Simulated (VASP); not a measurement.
Level of theory: PBEsol GGA, VASP's PBE PAW potentials (set 64) (plane waves; VASP 6.6.1).

VASP input:

File POSCAR:
```
CdHg3Se4
1
    0.0013316021     6.1295358430     6.1220771175
    6.1295358430     0.0013316021     6.1220771175
    3.0654337225     3.0654337225     0.0000000000
Hg Se Cd
3 4 1
Direct
  0.9998636966   0.9998636966   0.0002726070
  0.9997627809   0.5002351240   0.0000020952
  0.5002351240   0.9997627809   0.0000020952
  0.1249268171   0.1249268171   0.2501463658
  0.1267990170   0.6244928685   0.2487081145
  0.6244928685   0.1267990170   0.2487081145
  0.6236207510   0.6236207510   0.2527584980
  0.5002989450   0.5002989450   0.9994021099
```

**INCAR**
```
SYSTEM  =  CdHg3Se4
PREC  =  Accurate; ENCUT  =  400; LREAL  =  .False.
LASPH  =  .True.; ICHARG  =  11
EDIFF  =  1E-7; NELM  =  100; ALGO  =  Normal
LMAXMIX  =  6
ISMEAR  =  0; SIGMA  =  0.05
GGA  =  PS
LWAVE  =  .False.; LCHARG  =  .False.; LORBIT  =  11
```

KPOINTS:
```
k-points along high-symmetry lines
8
Line-mode
Reciprocal
  0.000000   0.000000   0.000000 ! GAMMA
 -0.500000  -0.500000   0.000000 ! Y

 -0.500000  -0.500000   0.000000 ! Y
 -0.625000  -0.375000   0.000000 ! C_0

 -0.375000   0.375000   0.000000 ! SIGMA_0
  0.000000   0.000000   0.000000 ! GAMMA

  0.000000   0.000000   0.000000 ! GAMMA
  0.500000   0.500000   0.500000 ! Z

  0.500000   0.500000   0.500000 ! Z
  0.125000   0.875000   0.500000 ! A_0

 -0.125000   0.125000   0.500000 ! E_0
  0.000000   0.000000   0.500000 ! T

  0.000000   0.000000   0.500000 ! T
 -0.500000  -0.500000   0.000000 ! Y

  0.000000   0.000000   0.000000 ! GAMMA
 -0.500000   0.000000   0.000000 ! S

 -0.500000   0.000000   0.000000 ! S
  0.000000   0.500000   0.500000 ! R

  0.000000   0.500000   0.500000 ! R
  0.500000   0.500000   0.500000 ! Z

  0.500000   0.500000   0.500000 ! Z
  0.000000   0.000000   0.500000 ! T
```

POTCAR, in this order: Hg Se Cd (PBE.64 set). Program: vasp_std. Read from the step before: CHGCAR.

Output of the run:

### OSZICAR
```
       N       E                     dE             d eps       ncg     rms          rms(c)
DAV:   1     0.452336742547E+03    0.45234E+03   -0.29580E+04  7584   0.122E+03
DAV:   2     0.783315296746E+01   -0.44450E+03   -0.43549E+03  8437   0.325E+02
DAV:   3    -0.193715560439E+02   -0.27205E+02   -0.26990E+02  8832   0.773E+01
DAV:   4    -0.197214863372E+02   -0.34993E+00   -0.34888E+00  8442   0.811E+00
DAV:   5    -0.197257482250E+02   -0.42619E-02   -0.42607E-02  8715   0.803E-01
DAV:   6    -0.197258249129E+02   -0.76688E-04   -0.76681E-04  8545   0.100E-01
DAV:   7    -0.197258270717E+02   -0.21589E-05   -0.21586E-05  8809   0.137E-02
DAV:   8    -0.197258271386E+02   -0.66912E-07   -0.66837E-07  6865   0.213E-03
   1 F= -.19725827E+02 E0= -.19723663E+02  d E =-.432882E-02
```

**OUTCAR**
```
 val. band max:        1.2234641674   @ k =   0.0000   0.0000   0.0000

 cond. band min:       1.3387700188   @ k =  -0.0714   0.0000   0.0000



 k-point     1 :       0.0000    0.0000    0.0000
  band No.  band energies     occupation
      1     -11.9280      2.00000
      2     -11.4916      2.00000
      3     -11.4754      2.00000
      4     -11.3308      2.00000
      5      -6.8982      2.00000
      6      -6.7894      2.00000
      7      -6.7760      2.00000
      8      -6.6875      2.00000
      9      -6.6520      2.00000
     10      -5.6402      2.00000
     11      -5.6151      2.00000
     12      -5.6015      2.00000
     13      -5.4735      2.00000
     14      -5.3898      2.00000
     15      -5.3703      2.00000
     16      -5.3129      2.00000
     17      -5.0354      2.00000
     18      -4.9778      2.00000
     19      -4.9748      2.00000
     20      -4.9742      2.00000
     21      -4.9066      2.00000
     22      -4.8997      2.00000
     23      -4.8594      2.00000
     24      -4.6615      2.00000
     25      -4.0744      2.00000
     26      -3.9270      2.00000
     27      -3.4531      2.00000
     28      -0.9338      2.00000
     29      -0.9253      2.00000
     30       0.2349      2.00000
     31       0.2774      2.00000
     32       0.3500      2.00000
     33       0.3829      2.00000
     34       0.5023      2.00000
     35       1.2138      1.56893
     36       1.2180      1.49710
     37       1.2235      1.39328
     38       2.3286      0.00000
     39       2.7379      0.00000
     40       4.1605      0.00000
     41       4.2078      0.00000
     42       6.7558      0.00000
     43       6.7590      0.00000

 k-point     2 :      -0.0714   -0.0714    0.0000
  band No.  band energies     occupation
      1     -11.9211      2.00000
      2     -11.4919      2.00000
      3     -11.4762      2.00000
      4     -11.3377      2.00000
      5      -6.8977      2.00000
      6      -6.7908      2.00000
...
```

The density is held fixed in this step, so its total energy and stress have no physical meaning. The valence and conduction band edges printed in OUTCAR do not enclose a gap: the 72 electrons would just fill 36 bands in an insulator, but here band 37 is partly filled at Γ, almost level with band 36, so this run gives no band gap. Unless said otherwise, spin-orbit coupling is left out, though it shifts the bands of the heavy elements here.

The structure was generated: CdHg3Se4 was put into an ordered model structure (Amm2), which need not be its known phase. It was relaxed first.
